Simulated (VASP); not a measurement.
# A VASP study of In2Ni3Se2 (rev-vdW-DF2 + U): structure first, properties next, part 4 of 7

Aim: relax In2Ni3Se2, then compute properties on the relaxed cell. The start is a computed cell from the Materials Project.

VASP 6.6.1; rev-vdW-DF2, DFT+U (Ni d 3 eV), spin-polarised from a ferromagnetic start; plane waves and PAW (In_d, Ni, Se).

Still holding for the runs below: The k-mesh is coarse for a metal.

So far, moment of the cell, from the last line of the log (μB): step 3 (density, ELF and potential (rev-vdW-DF2 + U)) 0.014. The relaxed cell has a = 5.389, c = 14.203 Å (conventional setting).

### Step 4. Bands along the symmetry lines (rev-vdW-DF2 + U)

The mesh alone shows little of the dispersion and can miss band extrema, so KPOINTS_OPT adds a path through the symmetry points after the self-consistent cycle.

INCAR

```
SYSTEM = In2Ni3Se2
PREC = Accurate
ENCUT = 400
EDIFF = 1E-06
NELM = 100
ISMEAR = 0
SIGMA = 0.05
LREAL = .FALSE.
ALGO = Normal
GGA = MK
AGGAC = 0
LUSE_VDW = .TRUE.
PARAM1 = 0.1234
PARAM2 = 0.711357
ZAB_VDW = -1.8867
LASPH = .TRUE.
NBANDS = 58
ISPIN = 2
MAGMOM = 0 0 1 1 1 0 0
LDAU = .TRUE.
LDAUTYPE = 2
LDAUL = -1 2 -1
LDAUU = 0 3 0
LDAUJ = 0 0 0
LDAUPRINT = 1
LMAXMIX = 4
LORBIT = 11
LWAVE = .FALSE.
LCHARG = .FALSE.
KPAR = 4
```

POSCAR

```
In2Ni3Se2
1.0
    2.6943222680      1.5555676867      4.7342206087
   -2.6943222680      1.5555676867      4.7342206087
    0.0000000000     -3.1111353734      4.7342206087
In Ni Se
2 3 2
Direct
    0.0000000000      0.0000000000      0.0000000000
    0.5000000000      0.5000000000      0.5000000000
    0.0000000000      0.0000000000      0.5000000000
    0.0000000000      0.5000000000      0.0000000000
    0.5000000000      0.0000000000      0.0000000000
    0.2827300092      0.2827300092      0.2827300092
    0.7172699908      0.7172699908      0.7172699908
```

KPOINTS

```
Automatic mesh
0
Gamma
5 5 5
0 0 0
```

KPOINTS_OPT

```
Line mode
12
Line-mode
Reciprocal
  0.00000000   0.00000000   0.00000000 GAMMA
  0.50000000   0.00000000   0.00000000 L

  0.50000000   0.00000000   0.00000000 L
  0.50000000   0.23864298  -0.23864298 B1

  0.76135702   0.50000000   0.23864298 B
  0.50000000   0.50000000   0.50000000 Z

  0.50000000   0.50000000   0.50000000 Z
  0.00000000   0.00000000   0.00000000 GAMMA

  0.00000000   0.00000000   0.00000000 GAMMA
  0.36932149   0.00000000  -0.36932149 X

  0.63067851   0.36932149   0.00000000 Q
  0.50000000   0.50000000   0.00000000 F

  0.50000000   0.50000000   0.00000000 F
  0.63067851   0.63067851   0.23864298 P1

  0.63067851   0.63067851   0.23864298 P1
  0.50000000   0.50000000   0.50000000 Z

  0.50000000   0.00000000   0.00000000 L
  0.76135702   0.36932149   0.36932149 P
```

PAW data sets: In_d, Ni and Se (PBE family, release 64).

Launch:

```console
> mpirun -np 4 vasp_std
```

The log of the run:

```text
[banner, memory and clock lines left out]
running    4 mpi-ranks, on    1 nodes
 distrk:  each k-point on    1 cores,    4 groups
 distr:  one band on    1 cores,    1 groups

 POSCAR found type information on POSCAR InNiSe
 POSCAR found :  3 types and       7 ions
 [... a notice as in an earlier step ...]

 [... a notice as in an earlier step ...]

 LDA part: xc-table for (Slater+PW92), standard interpolation
 POSCAR, INCAR and KPOINTS ok, starting setup
 FFT: planning ... GRIDC
 FFT: planning ... GRID_SOFT
 FFT: planning ... GRID
 WAVECAR not read
 entering main loop
       N       E                     dE             d eps       ncg     rms          rms(c)
DAV:   1     0.610806799201E+03    0.61081E+03   -0.23541E+04  4450   0.128E+03
DAV:   2     0.751833231803E+02   -0.53562E+03   -0.49922E+03  4408   0.343E+02
DAV:   3    -0.708399135810E+01   -0.82267E+02   -0.78660E+02  4828   0.142E+02
DAV:   4    -0.110255468042E+02   -0.39416E+01   -0.39157E+01  5194   0.330E+01
DAV:   5    -0.111602176584E+02   -0.13467E+00   -0.13461E+00  6584   0.567E+00    0.152E+01
DAV:   6    -0.120262825977E+02   -0.86606E+00   -0.83533E+00  5468   0.365E+01    0.133E+01
DAV:   7    -0.102691187122E+02    0.17572E+01   -0.41759E+00  5584   0.293E+01    0.525E+00
DAV:   8    -0.102243530809E+02    0.44766E-01   -0.50975E-01  6174   0.611E+00    0.180E+00
DAV:   9    -0.102402685108E+02   -0.15915E-01   -0.15033E-01  5228   0.327E+00    0.818E-01
DAV:  10    -0.102426102494E+02   -0.23417E-02   -0.17269E-02  5996   0.106E+00    0.484E-01
DAV:  11    -0.102442237806E+02   -0.16135E-02   -0.60164E-03  5690   0.639E-01    0.214E-01
DAV:  12    -0.102446092711E+02   -0.38549E-03   -0.12055E-03  5428   0.281E-01    0.973E-02
DAV:  13    -0.102446820665E+02   -0.72795E-04   -0.25264E-04  5416   0.961E-02    0.539E-02
DAV:  14    -0.102447082462E+02   -0.26180E-04   -0.55747E-05  4782   0.489E-02    0.220E-02
DAV:  15    -0.102447146873E+02   -0.64411E-05   -0.19555E-05  5254   0.285E-02    0.848E-03
DAV:  16    -0.102447162110E+02   -0.15238E-05   -0.46017E-06  3796   0.136E-02    0.540E-03
DAV:  17    -0.102447171327E+02   -0.92171E-06   -0.23511E-06  2530   0.102E-02
   1 F= -.10244717E+02 E0= -.10243124E+02  d E =-.318698E-02  mag=     0.0136
 Start KPOINTS_OPT (optional k-point list driver)
k-point batch [1-19\108]
       N       E                     dE             ncg
DAV:   1     0.126440708863E+05   -0.55257E+04     4472
DAV:   2     0.258199616246E+04   -0.10062E+05     4408
DAV:   3     0.104034897245E+04   -0.15416E+04     4814
DAV:   4     0.967424814082E+03   -0.72924E+02     5214
DAV:   5     0.964834969600E+03   -0.25898E+01     6664
DAV:   6     0.964792106226E+03   -0.42863E-01     5820
DAV:   7     0.964789743652E+03   -0.23626E-02     6638
DAV:   8     0.964789688522E+03   -0.55130E-04     6068
DAV:   9     0.964789686896E+03   -0.16254E-05     3820
DAV:  10     0.964789686389E+03   -0.50783E-06     3262
[...]
k-point batch [96-108\108]
       N       E                     dE             ncg
DAV:   1     0.164268400065E+05   -0.99988E+04     3048
DAV:   2     0.948728333810E+04   -0.69396E+04     3024
DAV:   3     0.841342851296E+04   -0.10739E+04     3236
DAV:   4     0.836109585861E+04   -0.52333E+02     3518
DAV:   5     0.835926647982E+04   -0.18294E+01     4520
DAV:   6     0.835923612957E+04   -0.30350E-01     4050
DAV:   7     0.835923458035E+04   -0.15492E-02     4496
DAV:   8     0.835923454289E+04   -0.37456E-04     4186
DAV:   9     0.835923454186E+04   -0.10308E-05     2576
DAV:  10     0.835923454153E+04   -0.33602E-06     2214
```

The job ended after 5.5 min (4 MPI ranks of AMD EPYC 9R14 (Zen 4), shared host; peak memory 2.8 GiB).

Parts of OUTCAR (step 4):

```text
The static configuration has the point symmetry D_3d.

 Found     19 irreducible k-points:

   k-points           NKPTS =     19   k-points in BZ     NKDIM =     19   number of bands    NBANDS=     58

   NELECT =      68.0000    total number of electrons

atom =   3  type =  2  l = 2

 onsite density matrix

spin component  1

  0.8848 -0.0000 -0.0000  0.0103 -0.0000
 -0.0000  0.7887 -0.0511 -0.0000  0.0382
 -0.0000 -0.0511  0.8613 -0.0000  0.0397
  0.0103 -0.0000 -0.0000  0.9187 -0.0000
 -0.0000  0.0382  0.0397 -0.0000  0.8793

spin component  2

  0.8848 -0.0000 -0.0000  0.0103  0.0000
 -0.0000  0.7877 -0.0531 -0.0000  0.0390
 -0.0000 -0.0531  0.8582 -0.0000  0.0409
  0.0103 -0.0000 -0.0000  0.9186 -0.0000
  0.0000  0.0390  0.0409 -0.0000  0.8786

 occupancies and eigenvectors

  o =  0.7383  v =  0.0000  0.0000  0.0000  0.0000  0.0000 -0.0000  0.8003  0.4780  0.0000 -0.3620      0.0000  0.0000  0.0000  0.0000  0.0000  0.0000  0.0000  0.0000  0.0000  0.0000
  o =  0.7421  v =  0.0000 -0.8078 -0.4666 -0.0000  0.3602  0.0000  0.0000  0.0000  0.0000  0.0000      0.0000  0.0000  0.0000  0.0000  0.0000  0.0000  0.0000  0.0000  0.0000  0.0000
  o =  0.8756  v =  0.0000  0.0000  0.0000  0.0000  0.0000 -0.0000  0.5990 -0.6095  0.0000  0.5194      0.0000  0.0000  0.0000  0.0000  0.0000  0.0000  0.0000  0.0000  0.0000  0.0000
  o =  0.8761  v =  0.0000  0.5888 -0.6096  0.0000  0.5308  0.0000  0.0000  0.0000  0.0000  0.0000      0.0000  0.0000  0.0000  0.0000  0.0000  0.0000  0.0000  0.0000  0.0000  0.0000
  o =  0.8819  v = -0.9628 -0.0000 -0.0000  0.2702 -0.0000  0.0000  0.0000  0.0000  0.0000  0.0000      0.0000  0.0000  0.0000  0.0000  0.0000  0.0000  0.0000  0.0000  0.0000  0.0000
  o =  0.8819  v =  0.0000  0.0000  0.0000  0.0000  0.0000  0.9631  0.0000 -0.0000 -0.2692  0.0000      0.0000  0.0000  0.0000  0.0000  0.0000  0.0000  0.0000  0.0000  0.0000  0.0000
  o =  0.9107  v =  0.0000  0.0000  0.0000  0.0000  0.0000 -0.0000 -0.0277  0.6324 -0.0000  0.7741      0.0000  0.0000  0.0000  0.0000  0.0000  0.0000  0.0000  0.0000  0.0000  0.0000
  o =  0.9110  v =  0.0000 -0.0281  0.6408  0.0000  0.7672  0.0000  0.0000  0.0000  0.0000  0.0000      0.0000  0.0000  0.0000  0.0000  0.0000  0.0000  0.0000  0.0000  0.0000  0.0000
  o =  0.9215  v =  0.0000  0.0000  0.0000  0.0000  0.0000  0.2692 -0.0000  0.0000  0.9631 -0.0000      0.0000  0.0000  0.0000  0.0000  0.0000  0.0000  0.0000  0.0000  0.0000  0.0000
  o =  0.9216  v =  0.2702 -0.0000 -0.0000  0.9628 -0.0000  0.0000  0.0000  0.0000  0.0000  0.0000      0.0000  0.0000  0.0000  0.0000  0.0000  0.0000  0.0000  0.0000  0.0000  0.0000

atom =   4  type =  2  l = 2

 onsite density matrix

spin component  1

  0.8807 -0.0121  0.0344  0.0313  0.0024
 -0.0121  0.8862  0.0256  0.0563  0.0173
  0.0344  0.0256  0.8613 -0.0443 -0.0199
  0.0313  0.0563 -0.0443  0.8212 -0.0121
  0.0024  0.0173 -0.0199 -0.0121  0.8834

spin component  2

  0.8802 -0.0125  0.0354  0.0318  0.0027
 -0.0125  0.8859  0.0266  0.0567  0.0174
  0.0354  0.0266  0.8582 -0.0460 -0.0205
  0.0318  0.0567 -0.0460  0.8204 -0.0125
  0.0027  0.0174 -0.0205 -0.0125  0.8833

 occupancies and eigenvectors

  o =  0.7383  v =  0.0000  0.0000  0.0000  0.0000  0.0000 -0.3135 -0.4001  0.4780  0.6931  0.1810      0.0000  0.0000  0.0000  0.0000  0.0000  0.0000  0.0000  0.0000  0.0000  0.0000
  o =  0.7421  v = -0.3120 -0.4039  0.4666  0.6996  0.1801  0.0000  0.0000  0.0000  0.0000  0.0000      0.0000  0.0000  0.0000  0.0000  0.0000  0.0000  0.0000  0.0000  0.0000  0.0000
  o =  0.8756  v =  0.0000  0.0000  0.0000  0.0000  0.0000  0.4498 -0.2995 -0.6095  0.5187 -0.2597      0.0000  0.0000  0.0000  0.0000  0.0000  0.0000  0.0000  0.0000  0.0000  0.0000
  o =  0.8761  v =  0.4597 -0.2944 -0.6096  0.5099 -0.2654  0.0000  0.0000  0.0000  0.0000  0.0000      0.0000  0.0000  0.0000  0.0000  0.0000  0.0000  0.0000  0.0000  0.0000  0.0000
  o =  0.8819  v =  0.4814 -0.2340 -0.0000 -0.1351  0.8338  0.0000  0.0000  0.0000  0.0000  0.0000      0.0000  0.0000  0.0000  0.0000  0.0000  0.0000  0.0000  0.0000  0.0000  0.0000
  o =  0.8819  v =  0.0000  0.0000  0.0000  0.0000  0.0000  0.4815 -0.2331 -0.0000 -0.1346  0.8341      0.0000  0.0000  0.0000  0.0000  0.0000  0.0000  0.0000  0.0000  0.0000  0.0000
  o =  0.9107  v =  0.0000  0.0000  0.0000  0.0000  0.0000 -0.6704 -0.0138 -0.6324  0.0240  0.3871      0.0000  0.0000  0.0000  0.0000  0.0000  0.0000  0.0000  0.0000  0.0000  0.0000
  o =  0.9110  v = -0.6644 -0.0140 -0.6408  0.0243  0.3836  0.0000  0.0000  0.0000  0.0000  0.0000      0.0000  0.0000  0.0000  0.0000  0.0000  0.0000  0.0000  0.0000  0.0000  0.0000
  o =  0.9215  v =  0.0000  0.0000  0.0000  0.0000  0.0000 -0.1346 -0.8341  0.0000 -0.4815 -0.2331      0.0000  0.0000  0.0000  0.0000  0.0000  0.0000  0.0000  0.0000  0.0000  0.0000
  o =  0.9216  v = -0.1351 -0.8338  0.0000 -0.4814 -0.2340  0.0000  0.0000  0.0000  0.0000  0.0000      0.0000  0.0000  0.0000  0.0000  0.0000  0.0000  0.0000  0.0000  0.0000  0.0000

atom =   5  type =  2  l = 2

 onsite density matrix

spin component  1

  0.8807  0.0121 -0.0344  0.0313 -0.0024
  0.0121  0.8862  0.0256 -0.0563  0.0173
 -0.0344  0.0256  0.8613  0.0443 -0.0199
  0.0313 -0.0563  0.0443  0.8212  0.0121
 -0.0024  0.0173 -0.0199  0.0121  0.8834

spin component  2

  0.8802  0.0125 -0.0354  0.0318 -0.0027
  0.0125  0.8859  0.0266 -0.0567  0.0174
 -0.0354  0.0266  0.8582  0.0460 -0.0205
  0.0318 -0.0567  0.0460  0.8204  0.0125
 -0.0027  0.0174 -0.0205  0.0125  0.8833

 occupancies and eigenvectors

  o =  0.7383  v =  0.0000  0.0000  0.0000  0.0000  0.0000  0.3135 -0.4001  0.4780 -0.6931  0.1810      0.0000  0.0000  0.0000  0.0000  0.0000  0.0000  0.0000  0.0000  0.0000  0.0000
  o =  0.7421  v =  0.3120 -0.4039  0.4666 -0.6996  0.1801  0.0000  0.0000  0.0000  0.0000  0.0000      0.0000  0.0000  0.0000  0.0000  0.0000  0.0000  0.0000  0.0000  0.0000  0.0000
  o =  0.8756  v =  0.0000  0.0000  0.0000  0.0000  0.0000 -0.4498 -0.2995 -0.6095 -0.5187 -0.2597      0.0000  0.0000  0.0000  0.0000  0.0000  0.0000  0.0000  0.0000  0.0000  0.0000
  o =  0.8761  v = -0.4597 -0.2944 -0.6096 -0.5099 -0.2654  0.0000  0.0000  0.0000  0.0000  0.0000      0.0000  0.0000  0.0000  0.0000  0.0000  0.0000  0.0000  0.0000  0.0000  0.0000
  o =  0.8819  v = -0.4814 -0.2340 -0.0000  0.1351  0.8338  0.0000  0.0000  0.0000  0.0000  0.0000      0.0000  0.0000  0.0000  0.0000  0.0000  0.0000  0.0000  0.0000  0.0000  0.0000
  o =  0.8819  v =  0.0000  0.0000  0.0000  0.0000  0.0000 -0.4815 -0.2331 -0.0000  0.1346  0.8341      0.0000  0.0000  0.0000  0.0000  0.0000  0.0000  0.0000  0.0000  0.0000  0.0000
  o =  0.9107  v =  0.0000  0.0000  0.0000  0.0000  0.0000 -0.6704  0.0138  0.6324  0.0240 -0.3871      0.0000  0.0000  0.0000  0.0000  0.0000  0.0000  0.0000  0.0000  0.0000  0.0000
  o =  0.9110  v = -0.6644  0.0140  0.6408  0.0243 -0.3836  0.0000  0.0000  0.0000  0.0000  0.0000      0.0000  0.0000  0.0000  0.0000  0.0000  0.0000  0.0000  0.0000  0.0000  0.0000
  o =  0.9215  v =  0.0000  0.0000  0.0000  0.0000  0.0000 -0.1346  0.8341 -0.0000 -0.4815  0.2331      0.0000  0.0000  0.0000  0.0000  0.0000  0.0000  0.0000  0.0000  0.0000  0.0000
  o =  0.9216  v = -0.1351  0.8338 -0.0000 -0.4814  0.2340  0.0000  0.0000  0.0000  0.0000  0.0000      0.0000  0.0000  0.0000  0.0000  0.0000  0.0000  0.0000  0.0000  0.0000  0.0000

 E-fermi :   7.7710

 spin component 1
 k-point     1 :       0.0000    0.0000    0.0000
  band No.  band energies     occupation
    ...
     33       6.5194      1.00000
     34       6.9545      1.00000
     35       7.2988      1.00000
     36       7.2988      1.00000
     37       7.7709      0.50048
     38       8.2340      0.00000
     39      11.6208      0.00000
     40      11.6208      0.00000
     41      13.0278      0.00000
     42      13.0278      0.00000
    ...

 k-point     2 :       0.2000    0.0000    0.0000
  band No.  band energies     occupation
    ...
     31       6.1807      1.00000
     32       6.4783      1.00000
     33       6.8524      1.00000
     34       7.3043      1.00000
     35       7.5693      1.00000
     36       7.9210      0.00001
     37       8.5002      0.00000
     38       9.5460      0.00000
     39      11.7458      0.00000
     40      11.8630      0.00000
    ...

 k-point     3 :       0.4000   -0.0000    0.0000
  band No.  band energies     occupation
    ...
     30       6.1332      1.00000
     31       6.2679      1.00000
     32       6.3284      1.00000
     33       7.4102      1.00000
     34       7.5270      1.00000
     35       8.1632      0.00000
     36       8.9721      0.00000
     37       9.3301      0.00000
     38      10.5071      0.00000
     39      11.3094      0.00000
    ...

 k-point     4 :       0.2000    0.2000    0.0000
  band No.  band energies     occupation
    ...
     30       6.2077      1.00000
     31       6.3643      1.00000
     32       6.4352      1.00000
     33       6.6255      1.00000
     34       7.0157      1.00000
     35       8.0943      0.00000
     36       8.5504      0.00000
     37       8.6945      0.00000
     38       9.3855      0.00000
     39      11.2848      0.00000
    ...

Total vdW correction in eV:     11.0383341

  Total       -0.0196224     -0.0196224     -0.0189679      0.0000000     -0.0000000      0.0000000
  in kB       -0.2640732     -0.2640732     -0.2552654      0.0000000     -0.0000000      0.0000000
  external PRESSURE =      -0.2611372 kB  Pullay stress =       0.0000000 kB

 POSITION                                       TOTAL-FORCE (eV/Angst)
 -----------------------------------------------------------------------------------
      0.00000      0.00000      0.00000         0.000000      0.000000      0.000000
      0.00000      0.00000      7.10133        -0.000000      0.000000     -0.000000
      0.00000     -1.55557      2.36711        -0.000000      0.000000      0.000000
     -1.34716      0.77778      2.36711         0.000000      0.000000     -0.000000
      1.34716      0.77778      2.36711         0.000000      0.000000      0.000000
      0.00000      0.00000      4.01552         0.000000     -0.000000     -0.000335
      0.00000      0.00000     10.18714         0.000000      0.000000      0.000335
 -----------------------------------------------------------------------------------
    total drift:                               -0.000000      0.000000     -0.000000

  FREE ENERGIE OF THE ION-ELECTRON SYSTEM (eV)
  ---------------------------------------------------
  free  energy   TOTEN  =       -10.2447171327 eV

  energy  without entropy=      -10.2415301561  energy(sigma->0) =      -10.24312364

Total vdW correction in eV:     11.0383277

 magnetization (x)
# of ion       s       p       d       tot
------------------------------------------
    1       -0.000   0.000  -0.000  -0.000
    2        0.001  -0.001   0.000   0.001
    3        0.000  -0.000   0.005   0.004
    4        0.000  -0.000   0.005   0.004
    5        0.000  -0.000   0.005   0.004
    6        0.000   0.000   0.000   0.000
    7        0.000   0.000   0.000   0.000
--------------------------------------------------
tot          0.001  -0.000   0.014   0.015

[... 8 parts as in an earlier step ...]

[... 9 further parts left out ...]
```

Spin-orbit coupling is off here; with elements this heavy it splits and shifts levels by tenths of an eV or more.

Numbers from this step:

- bands: 58
- pressure: -0.02611 GPa
- moment of the cell, from the last line of the log: 0.0136 μB

Spin up. The electronic bands at the labelled points (eV, zero at the Fermi level; # counts the bands kept):

```
          point    #19    #20    #21    #22    #23    #24   #25   #26
              Γ  -1.43  -1.25  -1.25  -0.82  -0.47  -0.47  0.00  0.46
0.45 of the way  -1.58  -1.31  -0.84  -0.42  -0.17   0.32  0.87  2.07
              L  -1.49  -1.47  -0.28  -0.22   0.80   0.99  2.04  2.49
0.45 of the way  -1.50  -1.38  -0.77   0.01   0.33   1.47  2.45  2.46
             B1  -1.34  -1.27  -1.07  -0.07   0.03   1.89  2.45  3.63
      jump to B  -1.34  -1.27  -1.07  -0.07   0.03   1.89  2.45  3.63
0.55 of the way  -1.47  -1.07  -0.66  -0.12   0.10   1.35  2.70  2.75
              Z  -1.45  -0.82  -0.18  -0.18   0.68   0.68  2.02  3.37
0.55 of the way  -1.44  -0.88  -0.88  -0.82   0.13   0.13  0.79  1.93
              Γ  -1.43  -1.25  -1.25  -0.82  -0.47  -0.47  0.00  0.46
0.45 of the way  -1.57  -1.28  -1.13  -0.21   0.11   0.84  1.16  2.45
              X  -1.41  -1.24  -0.98  -0.50   0.41   1.98  2.56  2.65
      jump to Q  -1.41  -1.24  -0.98  -0.50   0.41   1.98  2.56  2.65
0.45 of the way  -1.36  -1.14  -0.89  -0.72   0.76   1.50  2.57  3.16
              F  -1.16  -1.04  -0.90  -0.82   1.04   1.15  2.46  3.44
0.45 of the way  -1.30  -1.16  -0.88  -0.66   0.94   1.41  2.41  3.12
             P1  -1.40  -1.25  -0.90  -0.40   0.65   2.04  2.15  2.55
0.45 of the way  -1.45  -1.09  -0.64  -0.29   0.36   1.24  2.60  2.86
              Z  -1.45  -0.82  -0.18  -0.18   0.68   0.68  2.02  3.37
      jump to L  -1.49  -1.47  -0.28  -0.22   0.80   0.99  2.04  2.49
0.45 of the way  -1.47  -1.31  -0.66  -0.23   0.37   1.71  1.91  3.06
              P  -1.40  -1.25  -0.90  -0.40   0.65   2.04  2.15  2.55
```

Of the projections kept (In, Ni, Se), the largest for each band there; the rest of the weight can lie on other orbitals:

```
point      #19      #20      #21      #22      #23      #24      #25      #26
    Γ  Ni 0.99  In 0.54  In 0.54  Ni 1.00  Ni 0.85  Ni 0.85  Ni 0.70  Ni 0.74
    L  Ni 0.89  Ni 0.99  Ni 0.65  Ni 0.91  Ni 0.46  Ni 0.44  Ni 0.45  Ni 0.44
   B1  Ni 0.74  Ni 0.94  Ni 0.72  Ni 0.71  Ni 0.63  Ni 0.50  Ni 0.53  In 0.42
    B  Ni 0.74  Ni 0.94  Ni 0.72  Ni 0.71  Ni 0.63  Ni 0.50  Ni 0.53  In 0.42
    Z  Ni 0.99  Ni 1.00  Ni 0.86  Ni 0.86  In 0.45  In 0.45  Ni 0.52  In 0.70
    Γ  Ni 0.99  In 0.54  In 0.54  Ni 1.00  Ni 0.85  Ni 0.85  Ni 0.70  Ni 0.74
```

Spin down. The electronic bands at the labelled points (eV, zero at the Fermi level; # counts the bands kept):

```
          point    #19    #20    #21    #22    #23    #24   #25   #26
              Γ  -1.43  -1.25  -1.25  -0.81  -0.46  -0.46  0.00  0.47
0.45 of the way  -1.57  -1.31  -0.84  -0.42  -0.16   0.33  0.88  2.08
              L  -1.49  -1.47  -0.27  -0.21   0.80   0.99  2.04  2.49
0.45 of the way  -1.50  -1.38  -0.77   0.02   0.34   1.48  2.46  2.47
             B1  -1.34  -1.26  -1.06  -0.06   0.04   1.89  2.45  3.63
      jump to B  -1.34  -1.26  -1.06  -0.06   0.04   1.89  2.45  3.63
0.55 of the way  -1.47  -1.07  -0.65  -0.11   0.11   1.36  2.70  2.76
              Z  -1.44  -0.81  -0.17  -0.17   0.67   0.67  2.02  3.37
0.55 of the way  -1.44  -0.87  -0.87  -0.81   0.14   0.14  0.80  1.93
              Γ  -1.43  -1.25  -1.25  -0.81  -0.46  -0.46  0.00  0.47
0.45 of the way  -1.57  -1.27  -1.13  -0.21   0.12   0.85  1.17  2.45
              X  -1.41  -1.23  -0.97  -0.49   0.42   1.99  2.56  2.65
      jump to Q  -1.41  -1.23  -0.97  -0.49   0.42   1.99  2.56  2.65
0.45 of the way  -1.36  -1.14  -0.89  -0.71   0.76   1.50  2.57  3.17
              F  -1.16  -1.04  -0.90  -0.81   1.05   1.15  2.47  3.44
0.45 of the way  -1.29  -1.15  -0.87  -0.65   0.94   1.41  2.41  3.12
             P1  -1.39  -1.25  -0.90  -0.39   0.66   2.05  2.16  2.55
0.45 of the way  -1.45  -1.09  -0.64  -0.28   0.36   1.25  2.60  2.87
              Z  -1.44  -0.81  -0.17  -0.17   0.67   0.67  2.02  3.37
      jump to L  -1.49  -1.47  -0.27  -0.21   0.80   0.99  2.04  2.49
0.45 of the way  -1.46  -1.31  -0.65  -0.23   0.37   1.71  1.92  3.06
              P  -1.39  -1.25  -0.90  -0.39   0.66   2.05  2.16  2.55
```

Of the projections kept (In, Ni, Se), the largest for each band there; the rest of the weight can lie on other orbitals:

```
point      #19      #20      #21      #22      #23      #24      #25      #26
    Γ  Ni 0.99  In 0.54  In 0.54  Ni 1.00  Ni 0.85  Ni 0.85  Ni 0.70  Ni 0.74
    L  Ni 0.89  Ni 0.99  Ni 0.65  Ni 0.91  Ni 0.46  Ni 0.44  Ni 0.45  Ni 0.44
   B1  Ni 0.74  Ni 0.94  Ni 0.72  Ni 0.71  Ni 0.63  Ni 0.50  Ni 0.53  In 0.42
    B  Ni 0.74  Ni 0.94  Ni 0.72  Ni 0.71  Ni 0.63  Ni 0.50  Ni 0.53  In 0.42
    Z  Ni 0.99  Ni 1.00  Ni 0.86  Ni 0.86  In 0.45  In 0.45  Ni 0.52  In 0.70
    Γ  Ni 0.99  In 0.54  In 0.54  Ni 1.00  Ni 0.85  Ni 0.85  Ni 0.70  Ni 0.74
```

There is no gap at this level.

[end of part 4 of 7]

[Lines on the potential files, build, host, timing and source positions are cut from VASP's logs without a mark.]

[Logs are printed without paths, hosts, clocks, repeated set-up lines and the standing remarks that a program may print on its own settings, such as how far it seeks lower states.]

[Hosts, paths, dates, database ids (printed as entryN), source tags and the programs' standing remarks are cut or masked in the printed files.]

[A measured line is paired with the nearest computed mode of its activity, which favours agreement.]

[In band tables of VASP the shares of atoms and orbitals are scaled to a sum of 1 inside the atoms' spheres.]
